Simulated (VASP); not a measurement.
Method: LDA (Ceperley-Alder, Perdew-Zunger), VASP's LDA PAW potentials (set 64) (plane waves; VASP 6.6.1).

VASP input:

### INCAR
```
NELM = 100   # most electronic steps
ENCUT = 400   # plane-wave cut-off (eV)
LCHARG = .FALSE.
ALGO = Normal   # blocked Davidson
LORBIT = 11   # lm-projected
EDIFF = 1E-7
SYSTEM = PtAl2
LREAL = .FALSE.
LMAXMIX = 6   # l cut-off of mixed one-centre charges
LASPH = .TRUE.
ICHARG = 11
SIGMA = 0.05   # width (eV)
ISMEAR = 0   # Gaussian
LWAVE = .FALSE.
PREC = Accurate
```

**POSCAR**
```
PtAl2
1.0
  0.0000000000   2.9288542848   2.9288542848
  2.9288542848   0.0000000000   2.9288542848
  2.9288542848   2.9288542848   0.0000000000
Al Pt
2 1
Cartesian
  1.4644271424   1.4644271424   1.4644271424
  4.3932814272   4.3932814272   4.3932814272
  0.0000000000   0.0000000000   0.0000000000
```

File KPOINTS:
```
k-points along high-symmetry lines
15
Line-mode
Reciprocal
  0.000000   0.000000   0.000000 ! GAMMA
  0.500000   0.000000   0.500000 ! X

  0.500000   0.000000   0.500000 ! X
  0.625000   0.250000   0.625000 ! U

  0.375000   0.375000   0.750000 ! K
  0.000000   0.000000   0.000000 ! GAMMA

  0.000000   0.000000   0.000000 ! GAMMA
  0.500000   0.500000   0.500000 ! L

  0.500000   0.500000   0.500000 ! L
  0.500000   0.250000   0.750000 ! W

  0.500000   0.250000   0.750000 ! W
  0.500000   0.000000   0.500000 ! X
```

POTCAR, in this order: Al Pt (LDA.64 set). Program: vasp_std. Read from the step before: CHGCAR.

Output

File OUTCAR:
```
 ion  position               nearest neighbor table
   1  0.250  0.250  0.250-   3 2.54   3 2.54   3 2.54   3 2.54   2 2.93   2 2.93   2 2.93   2 2.93
                             2 2.93   2 2.93
   2  0.750  0.750  0.750-   3 2.54   3 2.54   3 2.54   3 2.54   1 2.93   1 2.93   1 2.93   1 2.93
                             1 2.93   1 2.93
   3  0.000  0.000  0.000-   2 2.54   2 2.54   2 2.54   1 2.54   2 2.54   1 2.54   1 2.54   1 2.54
  LATTYP: Found a face centered cubic cell.
 ALAT       =     5.8577085696
 Subroutine PRICEL returns:
 Original cell was already a primitive cell.
 Subroutine GETGRP returns: Found 48 space group operations
The static configuration has the point symmetry O_h .
The dynamic configuration has the point symmetry O_h .
 Subroutine INISYM returns: Found 48 space group operations
   k-points           NKPTS =     90   k-points in BZ     NKDIM =     90   number of bands    NBANDS=     12
   number of dos      NEDOS =    301   number of ions     NIONS =      3
   total plane-waves  NPLWV =  21952
   dimension x,y,z NGX =    28 NGY =   28 NGZ =   28
   dimension x,y,z NGXF=    56 NGYF=   56 NGZF=   56
   ions per type =               2   1
   PREC   = accura    normal or accurate (medium, high low for compatibility)
   ISTART =      0    job   : 0-new  1-cont  2-samecut
   ICHARG =     11    charge: 1-file 2-atom 10-const
   ISPIN  =      1    spin polarized calculation?
   LNONCOLLINEAR =      F non collinear calculations
...
```

**OSZICAR**
```
       N       E                     dE             d eps       ncg     rms          rms(c)
DAV:   1     0.397966705526E+02    0.39797E+02   -0.59184E+03  2276   0.910E+02
DAV:   2    -0.177162815185E+02   -0.57513E+02   -0.51083E+02  2580   0.169E+02
DAV:   3    -0.190472937458E+02   -0.13310E+01   -0.13191E+01  2756   0.260E+01
DAV:   4    -0.190574376684E+02   -0.10144E-01   -0.10139E-01  2552   0.263E+00
DAV:   5    -0.190575923006E+02   -0.15463E-03   -0.15462E-03  2716   0.329E-01
DAV:   6    -0.190575957451E+02   -0.34445E-05   -0.34450E-05  2636   0.477E-02
DAV:   7    -0.190575958337E+02   -0.88555E-07   -0.88384E-07  2720   0.764E-03
   1 F= -.19057596E+02 E0= -.19056875E+02  d E =-.144175E-02
```

OUTCAR:
```
 val. band max:        8.5083494229   @ k =   0.5000   0.4464   0.5536

 cond. band min:       8.5424311417   @ k =   0.2500   0.0000   0.2500



 k-point     1 :       0.0000    0.0000    0.0000
  band No.  band energies     occupation
      1      -2.3793      2.00000
      2       2.8065      2.00000
      3       2.8065      2.00000
      4       2.8065      2.00000
      5       4.2016      2.00000
      6       4.2016      2.00000
      7      11.0503      0.00000
      8      11.8746      0.00000
      9      11.8746      0.00000
     10      11.8746      0.00000
     11      13.5781      0.00000
     12      13.5782      0.00000

 k-point     2 :       0.0357    0.0000    0.0357
  band No.  band energies     occupation
      1      -2.3553      2.00000
      2       2.7909      2.00000
      3       2.8155      2.00000
      4       2.8155      2.00000
      5       4.1890      2.00000
      6       4.2076      2.00000
      7      11.0551      0.00000
      8      11.6593      0.00000
      9      11.6593      0.00000
     10      11.7556      0.00000
     11      13.6241      0.00000
     12      13.7983      0.00000

 k-point     3 :       0.0714    0.0000    0.0714
  band No.  band energies     occupation
      1      -2.2833      2.00000
      2       2.7456      2.00000
      3       2.8427      2.00000
      4       2.8427      2.00000
      5       4.1517      2.00000
      6       4.2253      2.00000
      7      11.0690      0.00000
      8      11.1946      0.00000
      9      11.1946      0.00000
     10      11.4225      0.00000
     11      13.7497      0.00000
     12      13.7607      0.00000

 k-point     4 :       0.1071    0.0000    0.1071
  band No.  band energies     occupation
      1      -2.1637      2.00000
      2       2.6740      2.00000
      3       2.8881      2.00000
      4       2.8881      2.00000
      5       4.0909      2.00000
      6       4.2541      2.00000
      7      10.6576      0.00000
...
```

The density is held fixed in this step, so its total energy and stress have no physical meaning. Unless said otherwise, spin-orbit coupling is left out, though it shifts the bands of the heavy elements here.

The compound is PtAl2 in the fluorite structure. It was relaxed first. It is a metal: the "val. band max" and "cond. band min" in the log are only the highest filled and lowest empty levels among the sampled k-points, and their spacing is no band gap.
